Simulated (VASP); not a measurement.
Computed with PBE GGA, VASP's PBE PAW potentials (set 64) (plane waves; VASP 6.6.1).

VASP input:

### KPOINTS
```
Regular mesh
0
Gamma
7 7 7
```

### INCAR
```
ALGO  =  Normal
EDIFF  =  1E-7
ENCUT  =  520
GGA  =  PE
ISIF  =  2
ISMEAR  =  0
LASPH  =  .TRUE.
LCHARG  =  .FALSE.
LMAXMIX  =  4
LREAL  =  .FALSE.
LWAVE  =  .FALSE.
NELM  =  100
PREC  =  Accurate
SIGMA  =  0.05
SYSTEM  =  SrSe
```

File POSCAR:
```
SrSe
6.426020
  0.0000000000   0.4999999900   0.4999999900
  0.4999999900   0.0000000000   0.4999999900
  0.4999999900   0.4999999900   0.0000000000
Sr Se
1 1
Cartesian
  0.0000000000   0.0000000000   0.0000000000
  0.4999999900   0.4999999900   0.4999999900
```

POTCAR, in this order: Sr_sv Se (PBE.64 set). Program: vasp_std.

The resulting files:

OUTCAR:
```
 ion  position               nearest neighbor table
   1  0.000  0.000  0.000-   2 3.21   2 3.21   2 3.21   2 3.21   2 3.21   2 3.21
   2  0.500  0.500  0.500-   1 3.21   1 3.21   1 3.21   1 3.21   1 3.21   1 3.21
  LATTYP: Found a face centered cubic cell.
 ALAT       =     6.4260198720
 Subroutine PRICEL returns:
 Original cell was already a primitive cell.
 Subroutine GETGRP returns: Found 48 space group operations
The static configuration has the point symmetry O_h .
The dynamic configuration has the point symmetry O_h .
 Subroutine INISYM returns: Found 48 space group operations
 Subroutine IBZKPT returns following result:
 Found     20 irreducible k-points:

 Following reciprocal coordinates:
            Coordinates               Weight
  0.000000  0.000000  0.000000      1.000000
  0.142857  0.000000  0.000000      8.000000
  0.285714  0.000000  0.000000      8.000000
  0.428571  0.000000  0.000000      8.000000
  0.142857  0.142857  0.000000      6.000000
  0.285714  0.142857  0.000000     24.000000
  0.428571  0.142857  0.000000     24.000000
 -0.428571  0.142857  0.000000     24.000000
 -0.285714  0.142857  0.000000     24.000000
...
```

**OSZICAR**
```
       N       E                     dE             d eps       ncg     rms          rms(c)
DAV:   1     0.720748855261E+02    0.72075E+02   -0.74520E+03   488   0.118E+03
DAV:   2    -0.483098132511E+01   -0.76906E+02   -0.71212E+02   600   0.210E+02
DAV:   3    -0.925264349350E+01   -0.44217E+01   -0.43917E+01   640   0.460E+01
DAV:   4    -0.950575510542E+01   -0.25311E+00   -0.25291E+00   772   0.946E+00
DAV:   5    -0.950979455826E+01   -0.40395E-02   -0.40392E-02   628   0.107E+00    0.132E+01
DAV:   6    -0.924344489885E+01    0.26635E+00   -0.56573E-01   588   0.385E+00    0.848E+00
DAV:   7    -0.924669763196E+01   -0.32527E-02   -0.34474E-01   700   0.354E+00    0.221E+00
DAV:   8    -0.924623098272E+01    0.46665E-03   -0.47379E-02   580   0.119E+00    0.423E-01
DAV:   9    -0.924633541548E+01   -0.10443E-03   -0.17990E-03   620   0.302E-01    0.149E-01
DAV:  10    -0.924680323311E+01   -0.46782E-03   -0.42503E-04   564   0.146E-01    0.211E-02
DAV:  11    -0.924683948386E+01   -0.36251E-04   -0.49338E-05   628   0.458E-02    0.181E-02
DAV:  12    -0.924684407746E+01   -0.45936E-05   -0.85645E-06   604   0.206E-02    0.109E-02
DAV:  13    -0.924684412961E+01   -0.52151E-07   -0.42635E-07   676   0.390E-03
   1 F= -.92468441E+01 E0= -.92468441E+01  d E =-.176748E-10
```

**OUTCAR**
```
------------------------ aborting loop because EDIFF is reached ----------------------------------------
  FORCE on cell =-STRESS in cart. coord.  units (eV):
  Direction    XX          YY          ZZ          XY          YZ          ZX
  --------------------------------------------------------------------------------------
  Total       -0.8743321     -0.8743321     -0.8743321     -0.0000000      0.0000000      0.0000000
  in kB      -21.1164453    -21.1164453    -21.1164453     -0.0000000      0.0000000      0.0000000
  external PRESSURE =     -21.1164453 kB  Pullay stress =       0.0000000 kB
  volume of cell :       66.34
      direct lattice vectors                 reciprocal lattice vectors
     0.000000000  3.213009936  3.213009936    -0.155617321  0.155617321  0.155617321
     3.213009936  0.000000000  3.213009936     0.155617321 -0.155617321  0.155617321
     3.213009936  3.213009936  0.000000000     0.155617321  0.155617321 -0.155617321
 POSITION                                       TOTAL-FORCE (eV/Angst)
 -----------------------------------------------------------------------------------
      0.00000      0.00000      0.00000        -0.000000      0.000000      0.000000
      3.21301      3.21301      3.21301         0.000000      0.000000     -0.000000
 -----------------------------------------------------------------------------------
    total drift:                                0.000000      0.000000      0.000000
  FREE ENERGIE OF THE ION-ELECTRON SYSTEM (eV)
  ---------------------------------------------------
  free  energy   TOTEN  =        -9.2468441296 eV

  energy  without entropy=       -9.2468441296  energy(sigma->0) =       -9.24684413
```
(Selected blocks of OUTCAR.)

**OUTCAR**
```
 val. band max:        1.1662091291   @ k =   0.0000   0.0000   0.0000

 cond. band min:       3.5662065399   @ k =   0.4286   0.4286   0.0000


 Fermi energy:         1.3690123530

 k-point     1 :       0.0000    0.0000    0.0000
  band No.  band energies     occupation
      1     -33.0703      2.00000
      2     -15.0289      2.00000
      3     -15.0289      2.00000
      4     -15.0289      2.00000
      5      -9.9128      2.00000
      6       1.1662      2.00000
      7       1.1662      2.00000
      8       1.1662      2.00000
      9       3.7708      0.00000
     10       5.1754      0.00000
     11       5.1754      0.00000
     12       5.1754      0.00000

 k-point     2 :       0.1429    0.0000    0.0000
  band No.  band energies     occupation
      1     -33.0690      2.00000
      2     -15.0654      2.00000
      3     -15.0309      2.00000
      4     -15.0309      2.00000
      5      -9.8222      2.00000
      6       0.4532      2.00000
      7       0.9388      2.00000
      8       0.9388      2.00000
      9       4.4867      0.00000
     10       5.3654      0.00000
     11       5.4502      0.00000
     12       5.4502      0.00000

 k-point     3 :       0.2857    0.0000    0.0000
  band No.  band energies     occupation
      1     -33.0660      2.00000
      2     -15.1446      2.00000
      3     -15.0355      2.00000
      4     -15.0355      2.00000
      5      -9.6156      2.00000
      6      -0.5651      2.00000
      7       0.5248      2.00000
      8       0.5248      2.00000
      9       5.0188      0.00000
     10       6.1694      0.00000
     11       6.1694      0.00000
     12       6.5309      0.00000

 k-point     4 :       0.4286    0.0000    0.0000
  band No.  band energies     occupation
      1     -33.0637      2.00000
      2     -15.2053      2.00000
      3     -15.0392      2.00000
      4     -15.0392      2.00000
      5      -9.4456      2.00000
      6      -1.1777      2.00000
...
```

The compound is SrSe in the rock salt structure. This cell is one point of a volume scan, at 1.06 of the reference volume.
